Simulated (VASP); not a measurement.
Calculation: r2SCAN+rVV10, VASP's PBE PAW potentials (set 64) (plane waves; VASP 6.6.1).

VASP ran on this input.

**KPOINTS**
```
Automatic mesh
0
G
12 12 1
```

POSCAR:
```
BN bilayer
1
    2.5528121555     0.0000000000     0.0000000000
   -1.2764060778     2.2108005727     0.0000000000
    0.0000000000     0.0000000000    19.3492051243
B N
2 2
Direct
  0.6666670000   0.3333330000   0.4138735727
  0.3333330000   0.6666670000   0.5861264273
  0.3333330000   0.6666670000   0.4138031677
  0.6666670000   0.3333330000   0.5861968323
```

INCAR:
```
# general
SYSTEM   = BN bilayer
PREC     = Accurate
ENCUT    = 520
LREAL    = .False.
LASPH    = .True.

# electronic loop
EDIFF    = 1E-6
NELM     = 100   # most electronic steps
ALGO     = Normal
LMIXTAU  = .True.

# smearing
ISMEAR   = 0
SIGMA    = 0.05

# functional
METAGGA  = R2SCAN
LUSE_VDW = .True.
BPARAM   = 11.95
CPARAM   = 0.0093

# ions
IBRION   = 2   # conjugate gradients
NSW      = 30
ISIF     = 2   # forces and stress, cell fixed
EDIFFG   = -0.02   # ionic stop

# output
LWAVE    = .False.
LCHARG   = .False.
```

POTCAR, in this order: B N (PBE.64 set). Program: vasp_std.

What VASP printed:

File OSZICAR:
```
       N       E                     dE             d eps       ncg     rms          rms(c)
DAV:   1     0.121339445514E+03    0.12134E+03   -0.66653E+03   456   0.105E+03
DAV:   2    -0.307896965269E+02   -0.15213E+03   -0.13844E+03   772   0.239E+02
DAV:   3    -0.455866671985E+02   -0.14797E+02   -0.14659E+02   584   0.918E+01
DAV:   4    -0.459352906164E+02   -0.34862E+00   -0.34811E+00   580   0.167E+01
DAV:   5    -0.459436987067E+02   -0.84081E-02   -0.84062E-02   604   0.235E+00    0.105E+01
DAV:   6    -0.407868558500E+02    0.51568E+01   -0.64863E+00   564   0.205E+01    0.539E+00
DAV:   7    -0.394026926760E+02    0.13842E+01   -0.82041E-01   592   0.841E+00    0.275E+00
DAV:   8    -0.406712557780E+02   -0.12686E+01   -0.33621E-01   568   0.707E+00    0.170E+00
DAV:   9    -0.396480890998E+02    0.10232E+01   -0.18849E-01   580   0.517E+00    0.490E-01
DAV:  10    -0.386033355661E+02    0.10448E+01   -0.15748E-01   536   0.450E+00    0.311E-01
DAV:  11    -0.385683395095E+02    0.34996E-01   -0.49802E-02   552   0.284E+00    0.220E-01
DAV:  12    -0.383039505875E+02    0.26439E+00   -0.60469E-02   524   0.298E+00    0.903E-02
DAV:  13    -0.380201027133E+02    0.28385E+00   -0.73862E-02   548   0.286E+00    0.131E-01
DAV:  14    -0.380221731496E+02   -0.20704E-02   -0.36206E-03   520   0.416E-01    0.140E-01
DAV:  15    -0.380242165816E+02   -0.20434E-02   -0.10638E-03   472   0.423E-01    0.158E-01
DAV:  16    -0.380215715179E+02    0.26451E-02   -0.24237E-04   472   0.223E-01    0.143E-01
DAV:  17    -0.379990665740E+02    0.22505E-01   -0.25689E-02   496   0.163E+00    0.222E-01
DAV:  18    -0.380063370899E+02   -0.72705E-02   -0.13583E-02   456   0.143E+00    0.215E-01
DAV:  19    -0.380008768322E+02    0.54603E-02   -0.11695E-03   528   0.358E-01    0.265E-01
DAV:  20    -0.379995562871E+02    0.13205E-02   -0.47871E-04   548   0.233E-01    0.220E-01
DAV:  21    -0.379853466352E+02    0.14210E-01   -0.49831E-03   500   0.607E-01    0.820E-02
DAV:  22    -0.379866040210E+02   -0.12574E-02   -0.66156E-04   520   0.217E-01    0.797E-02
DAV:  23    -0.379874647631E+02   -0.86074E-03   -0.16389E-04   520   0.110E-01    0.962E-02
DAV:  24    -0.379962898824E+02   -0.88251E-02   -0.59746E-04   500   0.252E-01    0.102E-01
DAV:  25    -0.380059427636E+02   -0.96529E-02   -0.11039E-03   532   0.360E-01    0.137E-01
DAV:  26    -0.380078354171E+02   -0.18927E-02   -0.43742E-04   504   0.204E-01    0.901E-02
DAV:  27    -0.380095957799E+02   -0.17604E-02   -0.33707E-04   464   0.172E-01    0.553E-02
DAV:  28    -0.380099812511E+02   -0.38547E-03   -0.55300E-04   504   0.194E-01    0.735E-03
DAV:  29    -0.380097818709E+02    0.19938E-03   -0.51192E-04   476   0.234E-01    0.192E-02
DAV:  30    -0.380098185349E+02   -0.36664E-04   -0.14806E-04   468   0.179E-01    0.230E-02
DAV:  31    -0.380094183576E+02    0.40018E-03   -0.48261E-04   472   0.332E-01    0.131E-02
DAV:  32    -0.380093633198E+02    0.55038E-04   -0.53706E-05   528   0.112E-01    0.102E-02
DAV:  33    -0.380093289051E+02    0.34415E-04   -0.11368E-06   472   0.158E-02    0.105E-02
DAV:  34    -0.380091983937E+02    0.13051E-03   -0.13565E-04   472   0.170E-01    0.500E-03
DAV:  35    -0.380089246409E+02    0.27375E-03   -0.61496E-05   500   0.124E-01    0.678E-03
DAV:  36    -0.380090658392E+02   -0.14120E-03   -0.44565E-05   464   0.105E-01    0.938E-03
DAV:  37    -0.380092056899E+02   -0.13985E-03   -0.19181E-04   460   0.221E-01    0.890E-03
DAV:  38    -0.380097231800E+02   -0.51749E-03   -0.15498E-04   456   0.196E-01    0.470E-03
DAV:  39    -0.380100016106E+02   -0.27843E-03   -0.70090E-05   456   0.130E-01    0.218E-03
DAV:  40    -0.380100015713E+02    0.39292E-07   -0.24016E-05   464   0.707E-02    0.222E-03
DAV:  41    -0.380100254506E+02   -0.23879E-04   -0.10828E-06   492   0.157E-02    0.232E-03
DAV:  42    -0.380100990164E+02   -0.73566E-04   -0.18610E-05   460   0.638E-02    0.220E-03
DAV:  43    -0.380102546806E+02   -0.15566E-03   -0.90691E-05   456   0.137E-01    0.178E-03
DAV:  44    -0.380102790842E+02   -0.24404E-04   -0.34667E-06   468   0.273E-02    0.161E-03
DAV:  45    -0.380102797945E+02   -0.71030E-06   -0.10110E-06   436   0.141E-02
   1 F= -.38010280E+02 E0= -.38010280E+02  d E =-.380103E+02
```

OUTCAR:
```
------------------------ aborting loop because EDIFF is reached ----------------------------------------
  FORCE on cell =-STRESS in cart. coord.  units (eV):
  Direction    XX          YY          ZZ          XY          YZ          ZX
  --------------------------------------------------------------------------------------
  Total       -4.8030863     -4.8030880     -0.0929860      0.0000000     -0.0000000      0.0000000
  in kB      -70.4692121    -70.4692372     -1.3642584      0.0000000     -0.0000000      0.0000000
  external PRESSURE =     -47.4342359 kB  Pullay stress =       0.0000000 kB
  volume of cell :      109.20
      direct lattice vectors                 reciprocal lattice vectors
     2.552812155  0.000000000  0.000000000     0.391724866  0.226162417  0.000000000
    -1.276406078  2.210800573  0.000000000     0.000000000  0.452324833  0.000000000
     0.000000000  0.000000000 19.349205124     0.000000000  0.000000000  0.051681710
 POSITION                                       TOTAL-FORCE (eV/Angst)
 -----------------------------------------------------------------------------------
      1.27641      0.73693      8.00812         0.000000      0.000000      0.018021
     -0.00000      1.47387     11.34108         0.000000      0.000000     -0.018021
     -0.00000      1.47387      8.00676        -0.000000      0.000000     -0.006171
      1.27641      0.73693     11.34244         0.000000     -0.000000      0.006171
 -----------------------------------------------------------------------------------
    total drift:                                0.000000      0.000000      0.000000
  FREE ENERGIE OF THE ION-ELECTRON SYSTEM (eV)
  ---------------------------------------------------
  free  energy   TOTEN  =       -38.0102797945 eV

  energy  without entropy=      -38.0102797945  energy(sigma->0) =      -38.01027979

 reached required accuracy - stopping structural energy minimisation
```
(Selected blocks of OUTCAR.)

The cell holds a wide vacuum, so values per volume refer to the whole cell.

The cell is a sheet with vacuum, built from a generated structure.
